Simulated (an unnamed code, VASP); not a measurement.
**SiGe in two plane-wave programs**

One calculation is typed for both programs; each brings its own data sets and cutoff. How far apart do they land? The cell is generated by rule, not measured, and may not be a known phase. The cell is taken from a series of runs on this material, whose earlier steps may have relaxed or scaled it; both programs get it as it stands.

Program: the unnamed code. Level of theory: plane waves, with VASP 6.6.1 beside it; single point at r2SCAN. Results are calculated unless marked as measured.

The structure was built from a prototype and need not be the compound's stable phase.

**1. Starting point**

The structure is orthorhombic, space group Pnma (No. 62). Conventional cell: a = 5.416 Å, b = 4.217 Å, c = 7.305 Å, α = 90.00°, β = 90.00°, γ = 90.00°. Nearest to Ge lie 5 Si at 2.44 to 2.83 Å. Nearest to Si lie 5 Ge at 2.44 to 2.83 Å. Farther neighbours are not listed.

Structure file:

```xyz
8
Lattice="-4.2174 0.0000 0.0000 0.0000 0.0000 -5.4161 0.0000 -7.3048 0.0000" Properties=species:S:1:pos:R:3 pbc="T T T"
Ge   -2.1087   -1.2175   -4.0163
Ge    0.0000   -4.8699   -4.1079
Ge    0.0000   -2.4349   -1.3999
Ge   -2.1087   -6.0873   -1.3082
Si    0.0000   -2.4349   -3.9821
Si   -2.1087   -6.0873   -4.1421
Si   -2.1087   -1.2175   -1.4340
Si    0.0000   -4.8699   -1.2740
```

**2. VASP: single point, r2SCAN**

With cell and atoms fixed, the geometry can't cause a difference; cores, projectors, grids and the points listed under the comparison can.

Lines of VASP's logs that name or quote its potential files are left out.

Contents of INCAR:

```
SYSTEM = SiGe
PREC = Accurate
ENCUT = 550
EDIFF = 1E-06
NELM = 120
ISMEAR = 1
SIGMA = 0.2
LREAL = .FALSE.
ALGO = Normal
METAGGA = R2SCAN
LASPH = .TRUE.
NBANDS = 44
LORBIT = 11
LWAVE = .FALSE.
LCHARG = .FALSE.
ISIF = 2
GGA_COMPAT = .FALSE.
LMIXTAU = .TRUE.
KPAR = 2
```

Contents of POSCAR:

```
SiGe
1.0
   -4.2174392190      0.0000030808      0.0000000000
    0.0000000000      0.0000000000     -5.4161343387
   -0.0000053361     -7.3048190051      0.0000000000
Ge Si
4 4
Direct
    0.5000000000      0.7415376504      0.1666666667
    0.0000000000      0.7584623496      0.6666666667
    0.0000000000      0.2584623496      0.3333333333
    0.5000000000      0.2415376504      0.8333333333
    0.0000000000      0.7352293176      0.3333333333
    0.5000000000      0.7647706824      0.8333333333
    0.5000000000      0.2647706824      0.1666666667
    0.0000000000      0.2352293176      0.6666666667
```

Contents of KPOINTS:

```
Automatic mesh
0
Gamma
8 8 6
0 0 0
```

Potentials, in the order of the species: Ge_d and Si (PBE family, release 64).

On the command line:

```console
> mpirun -np 2 vasp_std
```

Numbers of over 12 decimals in the logs are rounded to 6 here.

What it wrote:

```text
[banner, memory and clock lines left out]
running    2 mpi-ranks, on    1 nodes
 distrk:  each k-point on    1 cores,    2 groups
 distr:  one band on    1 cores,    1 groups

 POSCAR found type information on POSCAR GeSi
 POSCAR found :  2 types and       8 ions
|                                                                             |
|               ----> ADVICE to this user running VASP <----                  |
|                                                                             |
|     You enforced a specific xc type in the INCAR file but a different       |
|     [... a line on the potential file left out ...]
|     I HOPE YOU KNOW WHAT YOU ARE DOING!                                     |
|                                                                             |

 LDA part: xc-table for (None), standard interpolation
 POSCAR, INCAR and KPOINTS ok, starting setup
 FFT: planning ... GRIDC
 FFT: planning ... GRID_SOFT
 FFT: planning ... GRID
 WAVECAR not read
 entering main loop
       N       E                     dE             d eps       ncg     rms          rms(c)
DAV:   1     0.709234887336E+03    0.70923E+03   -0.35830E+04 10644   0.378E+03
DAV:   2     0.474007599972E+02   -0.66183E+03   -0.64359E+03  8800   0.979E+02
DAV:   3    -0.852588241745E+02   -0.13266E+03   -0.12949E+03  9796   0.228E+02
DAV:   4    -0.946250190736E+02   -0.93662E+01   -0.92257E+01 10604   0.655E+01
DAV:   5    -0.948719834514E+02   -0.24696E+00   -0.24633E+00 10248   0.117E+01    0.819E+00
DAV:   6    -0.910813729123E+02    0.37906E+01   -0.84731E-01  9572   0.102E+01    0.499E+00
DAV:   7    -0.830982341553E+02    0.79831E+01   -0.20425E+00  9504   0.804E+00    0.122E+00
DAV:   8    -0.858957676753E+02   -0.27975E+01   -0.92926E-01  9184   0.539E+00    0.546E-01
DAV:   9    -0.865053078149E+02   -0.60954E+00   -0.18069E-01  9712   0.190E+00    0.320E-01
DAV:  10    -0.868562342216E+02   -0.35093E+00   -0.41000E-01  9020   0.297E+00    0.341E-01
DAV:  11    -0.868746439378E+02   -0.18410E-01   -0.40557E-02  9204   0.113E+00    0.262E-01
DAV:  12    -0.868568520168E+02    0.17792E-01   -0.36657E-02  9192   0.902E-01    0.134E-01
DAV:  13    -0.868808900638E+02   -0.24038E-01   -0.19014E-02  9000   0.689E-01    0.698E-02
DAV:  14    -0.868817039043E+02   -0.81384E-03   -0.82551E-04 10096   0.167E-01    0.591E-02
DAV:  15    -0.868816225150E+02    0.81389E-04   -0.17237E-04  9760   0.767E-02    0.470E-02
DAV:  16    -0.868818764142E+02   -0.25390E-03   -0.40239E-04  9612   0.989E-02    0.143E-02
DAV:  17    -0.868819950714E+02   -0.11866E-03   -0.19312E-04  9132   0.683E-02    0.143E-02
DAV:  18    -0.868820324231E+02   -0.37352E-04   -0.25762E-05  7604   0.340E-02    0.677E-03
DAV:  19    -0.868820437977E+02   -0.11375E-04   -0.19291E-05  7496   0.325E-02    0.403E-03
DAV:  20    -0.868820481265E+02   -0.43287E-05   -0.28793E-06  8024   0.127E-02    0.123E-03
DAV:  21    -0.868820495823E+02   -0.14559E-05   -0.80671E-07  5380   0.585E-03    0.111E-03
DAV:  22    -0.868820494570E+02    0.12529E-06   -0.14425E-07  4768   0.246E-03
   1 F= -.86882049E+02 E0= -.86881845E+02  d E =-.613996E-03
```

Parts of OUTCAR (step 2):

```text
ion  position               nearest neighbor table
   1  0.500  0.742  0.167-   5 2.44   5 2.44   6 2.44   7 2.58   7 2.83
   2  0.000  0.758  0.667-   6 2.44   6 2.44   5 2.44   8 2.58   8 2.83
   3  0.000  0.258  0.333-   7 2.44   7 2.44   8 2.44   5 2.58   5 2.83
   4  0.500  0.242  0.833-   8 2.44   8 2.44   7 2.44   6 2.58   6 2.83
   5  0.000  0.735  0.333-   1 2.44   1 2.44   2 2.44   3 2.58   3 2.83
   6  0.500  0.765  0.833-   2 2.44   2 2.44   1 2.44   4 2.58   4 2.83
   7  0.500  0.265  0.167-   3 2.44   3 2.44   4 2.44   1 2.58   1 2.83
   8  0.000  0.235  0.667-   4 2.44   4 2.44   3 2.44   2 2.58   2 2.83

  LATTYP: Found a simple orthorhombic cell.
 ALAT       =     4.2174392190
 B/A-ratio  =     1.2842234487
 C/A-ratio  =     1.7320508076

 Subroutine GETGRP returns: Found  8 space group operations
 (whereof  2 operations were pure point group operations)

The static configuration has the point symmetry C_1h.
 The point group associated with its full space group is D_2h.

 Found    100 irreducible k-points:

   k-points           NKPTS =    100   k-points in BZ     NKDIM =    100   number of bands    NBANDS=     44

   dimension x,y,z NGX =    32 NGY =   42 NGZ =   56
   dimension x,y,z NGXF=    64 NGYF=   84 NGZF=  112

   ENCUT  =  550.0 eV  40.42 Ry    6.36 a.u.   8.06 10.36 13.97*2*pi/ulx,y,z

   NELECT =      72.0000    total number of electrons

 k-points in reciprocal lattice and weights: Automatic mesh
   0.00000000  0.00000000  0.00000000       0.003
   0.12500000  0.00000000  0.00000000       0.005
   0.25000000  0.00000000  0.00000000       0.005
   0.37500000  0.00000000  0.00000000       0.005
   0.50000000  0.00000000  0.00000000       0.003
   0.00000000  0.12500000  0.00000000       0.005
   0.12500000  0.12500000  0.00000000       0.010
   0.25000000  0.12500000  0.00000000       0.010
   0.37500000  0.12500000  0.00000000       0.010
[...]
0.37500000  0.50000000  0.50000000       0.005
   0.50000000  0.50000000  0.50000000       0.003

 average (electrostatic) potential at core
       1 -78.5528       2 -78.5528       3 -78.5528       4 -78.5528       5 -87.1729
       6 -87.1729       7 -87.1729       8 -87.1729

 E-fermi :   5.4309

 k-point     1 :       0.0000    0.0000    0.0000
  band No.  band energies     occupation
    ...
     33       3.0975      2.00000
     34       4.1330      2.00000
     35       4.1574      2.00000
     36       5.2987      1.89138
     37       5.3036      1.87153
     38       6.5045     -0.00000
     39       7.0485     -0.00000
     40       7.0766     -0.00000
     41       7.3608     -0.00000
     42       8.3267     -0.00000
    ...

 k-point     2 :       0.1250    0.0000    0.0000
  band No.  band energies     occupation
    ...
     33       3.6596      2.00000
     34       3.8978      2.00000
     35       4.2682      2.00000
     36       5.1130      2.04709
     37       5.1699      2.06913
     38       6.1184     -0.00001
     39       6.9852     -0.00000
     40       7.5306     -0.00000
     41       8.2638     -0.00000
     42       9.1977     -0.00000
    ...

 k-point     3 :       0.2500    0.0000    0.0000
  band No.  band energies     occupation
    ...
     33       2.7545      2.00000
     34       3.0407      2.00000
     35       4.5911      2.00000
     36       5.0064      2.01054
     37       5.0901      2.03673
     38       7.0161     -0.00000
     39       7.2580     -0.00000
     40       8.6302     -0.00000
     41       9.0542     -0.00000
     42       9.2341     -0.00000
    ...

  Total       -0.0637656     -0.1076940      1.6544546     -0.0000000     -0.0000000     -0.0000000
  in kB       -0.6122788     -1.0340805     15.8861159     -0.0000003     -0.0000000     -0.0000000
  external PRESSURE =       4.7465856 kB  Pullay stress =       0.0000000 kB

  energy-cutoff  :      550.00
  volume of cell :      166.86
      direct lattice vectors                 reciprocal lattice vectors
    -4.217439219  0.000003081  0.000000000    -0.237110708  0.000000173  0.000000000
     0.000000000  0.000000000 -5.416134339     0.000000000  0.000000000 -0.184633530
    -0.000005336 -7.304819005  0.000000000    -0.000000100 -0.136895931  0.000000000

 POSITION                                       TOTAL-FORCE (eV/Angst)
 -----------------------------------------------------------------------------------
     -2.10872     -1.21747     -4.01627         0.000000      0.005261      0.068350
     -0.00000     -4.86988     -4.10793         0.000000      0.005261     -0.068350
     -0.00000     -2.43494     -1.39987        -0.000000     -0.005261     -0.068350
     -2.10872     -6.08735     -1.30820        -0.000000     -0.005261      0.068350
     -0.00000     -2.43494     -3.98210        -0.000000     -0.008859      0.025459
     -2.10872     -6.08735     -4.14210        -0.000000     -0.008859     -0.025459
     -2.10872     -1.21747     -1.43403         0.000000      0.008859     -0.025459
     -0.00000     -4.86988     -1.27403         0.000000      0.008859      0.025459
 -----------------------------------------------------------------------------------
    total drift:                               -0.000000      0.000000      0.000000

  FREE ENERGIE OF THE ION-ELECTRON SYSTEM (eV)
  ---------------------------------------------------
  free  energy   TOTEN  =       -86.8820494570 eV

  energy  without entropy=      -86.8814354606  energy(sigma->0) =      -86.88184479

 total charge
# of ion       s       p       d       tot
------------------------------------------
    1        1.138   1.235  10.035  12.408
    2        1.138   1.235  10.035  12.408
    3        1.138   1.235  10.035  12.408
    4        1.138   1.235  10.035  12.408
    5        0.801   0.820   0.000   1.621
    6        0.801   0.820   0.000   1.621
    7        0.801   0.820   0.000   1.621
    8        0.801   0.820   0.000   1.621
--------------------------------------------------
tot          7.757   8.218  40.140  56.115

[... 3 further parts left out ...]
```

The PAW data sets were made with PBE, which is usual practice but a small mismatch for other functionals.

**3. The unnamed code: single point, r2SCAN**

The unnamed code runs on its default PAW (the set named soft_2) files.

The same cell, functional, mesh and smearing now go to the unnamed code, which takes its cutoff from its data sets.

Contents of input.yaml:

```yaml
crystal:
  lattice:
    - [-4.217439219, 3.0808e-06, 0.0]
    - [0.0, 0.0, -5.4161343387]
    - [-5.3361e-06, -7.3048190051, 0.0]
  atoms:
    - { symbol: Ge, position: [0.5, 0.7415376504, 0.1666666667] }
    - { symbol: Ge, position: [0.0, 0.7584623496, 0.6666666667] }
    - { symbol: Ge, position: [0.0, 0.2584623496, 0.3333333333] }
    - { symbol: Ge, position: [0.5, 0.2415376504, 0.8333333333] }
    - { symbol: Si, position: [0.0, 0.7352293176, 0.3333333333] }
    - { symbol: Si, position: [0.5, 0.7647706824, 0.8333333333] }
    - { symbol: Si, position: [0.5, 0.2647706824, 0.1666666667] }
    - { symbol: Si, position: [0.0, 0.2352293176, 0.6666666667] }
kpoints:
  mp_grid: { grid: [8, 8, 6] }
hamiltonian:
  xc: r2scan
scf:
  occupations: { method: methfessel_paxton, width: 0.2 }
output:
  forces: true
  stress: true
  eigenvalues: true
```

On the command line:

```console
> dft run input.yaml --threads 4 --pin off --max-ram 7168MiB --backend cpu --events-out ev --progress --plain --runs-dir out
```

What it wrote:

```text
Engine: dft, aarch64-unknown-linux-gnu
Pseudopotentials: kind: paw
Pseudopotential: Ge, paw, valence charge 14, recommended cutoff 500 eV (meta_gga), Ge.paw
Pseudopotential: Si, paw, valence charge 4, recommended cutoff 500 eV (meta_gga), Si.paw
Functional definition: r2SCAN
  parameter k0 = 0.174
  parameter k1 = 0.065
  parameter a1 = 4.9479
  exchange = r2scan_x(k0 = k0, k1 = k1, a1 = a1)
  correlation = r2scan_c
Crystal: 8 atoms, lattice volume = 166.858 Å³
Basis set: ecut = 500 eV, 4255 PW (Γ), exchange–correlation on 128×160×216 points (64 copies of the dense FFT grid, shifted against one another)
Bands: 44, of which v1, the nominal top of the filled ones, is band 36 counted from 1 (35 counted from 0)
Symmetry: 8 space group operations
Space group: Pnma (ITA 62), of the structure as read, at distance tolerance 5.5e-5 Å
k-points: 100 of 384
Non-local potential: Ge, projectors of the file, l = 0: 2, l = 1: 2, l = 2: 3, l = 3: 1
Non-local potential: Si, projectors of the file, l = 0: 2, l = 1: 2, l = 2: 2
PAW form: soft (Blöchl's): semilocal exchange-correlation on the pseudo side does not see the compensation charge
PAW frozen core: Ge, regenerated for the run's functional (the file was generated under x = pbe(κ = 0.804, μ = 0.219515), c = pbe(β = 0.066725))
PAW frozen core: Si, regenerated for the run's functional (the file was generated under x = pbe(κ = 0.804, μ = 0.219515), c = pbe(β = 0.066725))
PAW one-centre angular grid: Ge, 590 points (default); XC on 160 Gauss nodes
PAW one-centre angular grid: Si, 302 points (default); XC on 160 Gauss nodes
Initial density: superposition of atomic densities (neutral atoms: chi_scale 0, normalization atom), corrected by the library's trained network
Initial wavefunctions: pseudopotential atomic-orbital guess
Functional: x = r2scan, c = r2scan; τ floored in thin density (d = 2e-4 eV/Å³)
SCF iter   1: F=—  HF=-19764.160163 eV  |F-HF|=—  |Δ(HF+E_count)|=         —  Δρ=7.02e-3  dr2=8.14e-2  dr2_τ=2.02e-2  ethr=1.77e-3  ⟨swp⟩=7.3  Hψ=17938  notcnv=0
preconditioner: auto → LDOS  [metal: Δε(μ)=0.012 eV  Ē_g=8.143 eV  σ=0.200 eV  W_gap=0.05  n_scr=38 (ndim 8)  ℏωp=16.3 eV  f_vac=0.024  D(μ)=3.39/eV (n_scr^D=20)  β→1.0]
SCF iter   2: F=—  HF=-19764.224990 eV  |F-HF|=—  |Δ(HF+E_count)|=   6.48e-2  S|Δr|=    0.00e0  Δρ=4.55e-3  dr2=2.27e-2  dr2_τ=2.02e-4  ethr=1.13e-4  ⟨swp⟩=2.0  Hψ=9414  notcnv=0  defer=186
SCF iter   3: F=—  HF=-19764.196925 eV  |F-HF|=—  |Δ(HF+E_count)|=   2.81e-2  S|Δr|=    0.00e0  Δρ=9.50e-4  dr2=1.14e-3  dr2_τ=2.37e-5  ethr=3.16e-5  ⟨swp⟩=2.0  Hψ=7833  notcnv=0  defer=186
SCF iter   4: F=—  HF=-19764.196587 eV  |F-HF|=—  |Δ(HF+E_count)|=   3.38e-4  S|Δr|=    0.00e0  Δρ=2.05e-4  dr2=6.78e-5  dr2_τ=6.99e-7  ethr=1.59e-6  ⟨swp⟩=2.0  Hψ=7828  notcnv=0  defer=186
SCF iter   5: F=—  HF=-19764.196654 eV  |F-HF|=—  |Δ(HF+E_count)|=   6.73e-5  S|Δr|=    0.00e0  Δρ=5.23e-5  dr2=8.39e-6  dr2_τ=1.08e-7  ethr=9.41e-8  ⟨swp⟩=2.0  Hψ=7836  notcnv=0  defer=185
SCF iter   6: F=—  HF=-19764.196654 eV  |F-HF|=—  |Δ(HF+E_count)|=   2.89e-7  S|Δr|=    0.00e0  Δρ=1.13e-5  dr2=2.16e-7  dr2_τ=5.10e-9  ethr=1.16e-8  ⟨swp⟩=3.0  Hψ=8647  notcnv=0  defer=183
SCF iter   7: F=-19764.196654 eV  HF=-19764.196654 eV  |F-HF|=7.65e-9  |Δ(HF+E_count)|=   1.85e-7  S|Δr|=    0.00e0  Δρ=2.26e-6  dr2=8.02e-9  dr2_τ=1.61e-10  ethr=1.39e-10  ⟨swp⟩=9.6  Hψ=17689  notcnv=0
SCF 1 converged in 7 iterations: F = -19764.196654 eV  dr2 = 8.02e-9
  greatest PAW one-centre occupation: 0.998 electrons in one spin orbital (limit 2), on the Ge atom at site 2 (counted from 0), in its partial waves of l = 2
SCF converged after 7 iterations
Stability not checked: this state was not tested for a lower state beside it, because cold or Methfessel-Paxton smearing, or corrected tetrahedra, fill the levels in a way that the test cannot read (fill_not_monotonic; see scf.lower_state_search)
Free energy (F): -19764.196654 eV
Harris-Foulkes:  -19764.196654 eV  (|F-HF|=7.65e-9)
Internal energy: -19764.196042 eV  (E = F + TS)
E sigma→0 (E₀):  -19764.196501 eV
Entropy (-TS):   -0.000612 eV (-0.076 meV/atom)
Fermi energy:    7.575748 eV
--- Per-component energies (eV) ---
  E_band       = -630.187197
  E_kinetic    = 602.435009
  E_local      = -10547.140521  (includes V_loc(G=0)·N_el)
  E_nonlocal   = 1776.395543
  E_hartree    = 4644.493993
  E_xc         = -481.382117
  E_vxc        = -470.208646  (∫ρ·V_xc dr)
  E_paw        = -10209.392544  (= ΣΔE_a)
  E_vpaw       = -1304.327356  (= ΣTr[D̂ρ^β])
  E_aug_tail   = 0.000087  (compensation charges beyond the density's cutoff)
  E_vtau       = 23.672794  (kinetic-family band-sum trace: ∫τ·v_τ [+ j·A + Jᵃ·Aᵃ] dr)
  E_ewald      = -5544.956698
  E_core_change = -4.648795  (= ΣΔE_core)
  E_smearing   = -0.000612  (= −TS)
  E_closure    = 0.000000  (closes the sum)
  Σ components = -19764.196654   (vs F -19764.196654, Δ=0.00e0)
--- Forces (eV/Å), atoms counted from 1 ---
  atom   1  Ge     0.00000000     0.00398060     0.07265979
  atom   2  Ge     0.00000000     0.00398060    -0.07265979
  atom   3  Ge    -0.00000000    -0.00398060    -0.07265979
  atom   4  Ge    -0.00000000    -0.00398060     0.07265979
  atom   5  Si    -0.00000001    -0.00859778     0.02558562
  atom   6  Si    -0.00000001    -0.00859778    -0.02558562
  atom   7  Si     0.00000001     0.00859778    -0.02558562
  atom   8  Si     0.00000001     0.00859778     0.02558562
  max |Σ_I F_I| component: 6.94e-18 eV/Å
--- Stress (GPa, compression-positive) ---
       -0.066805      -0.000000       0.000000
       -0.000000      -0.115580       0.000000
        0.000000       0.000000       1.642351
  P = ⅓ Tr σ = 0.4867 GPa (4.867 kbar)
--- Band table (eV; the first three rows and the last of 100) ---
  k-point 0: bands = [... 32 lower, 5.2437, 6.2758, 6.3009, 7.4406, 7.4458, 8.6545, 9.1897, 9.2178, ... 4 higher]
  k-point 1: bands = [... 32 lower, 5.8913, 6.3343, 6.3522, 6.7501, 7.3317, 8.3977, 9.1473, 9.4885, ... 4 higher]
  k-point 2: bands = [... 32 lower, 5.8801, 6.4729, 6.5037, 6.6706, 7.0672, 7.7708, 9.3589, 10.2224, ... 4 higher]
  k-point 99: bands = [... 32 lower, 7.2848, 7.2848, 7.2848, 7.2848, 8.3996, 8.3996, 8.3996, 8.3996, ... 4 higher]
```

The job ended after 17 s (4 threads of Arm Neoverse V2, shared host; peak memory 1.2 GiB).

The run ends at a pressure of 0.49 GPa, with forces up to 0.073 eV/Å.

**4. Side by side**

Known differences besides the PAW data sets themselves: VASP keeps PBE cores, the unnamed code makes them for the functional; the cutoff is 500 eV in the unnamed code and 550 eV in VASP. Total energies have different zeros and are not compared.

The two programs side by side:

```tsv
quantity	unnamed code	VASP	difference
pressure (GPa)	0.49	0.47	+0.01
```

Forces (eV/Å; atoms numbered as in POSCAR):

```tsv
atom	unnamed code x, y, z	VASP x, y, z
Ge1	0.000, 0.004, 0.073	0.000, 0.005, 0.068
Ge2	0.000, 0.004, -0.073	0.000, 0.005, -0.068
Ge3	0.000, -0.004, -0.073	0.000, -0.005, -0.068
Ge4	0.000, -0.004, 0.073	0.000, -0.005, 0.068
Si5	0.000, -0.009, 0.026	0.000, -0.009, 0.025
Si6	0.000, -0.009, -0.026	0.000, -0.009, -0.025
Si7	0.000, 0.009, -0.026	0.000, 0.009, -0.025
Si8	0.000, 0.009, 0.026	0.000, 0.009, 0.025
```

The forces differ by 1.8 meV/Å r.m.s., which is 6.1 % of the r.m.s. force of 0.03 eV/Å (both taken over all components).

[end of part 1 of 2]

[Lines on the potential files, build, host, timing and source positions are cut from VASP's logs without a mark.]

[Logs are printed without paths, hosts, clocks, repeated set-up lines and the standing remarks that a program may print on its own settings, such as how far it seeks lower states.]

[Hosts, paths, dates, database ids (printed as entryN), source tags and the programs' standing remarks are cut or masked in the printed files.]
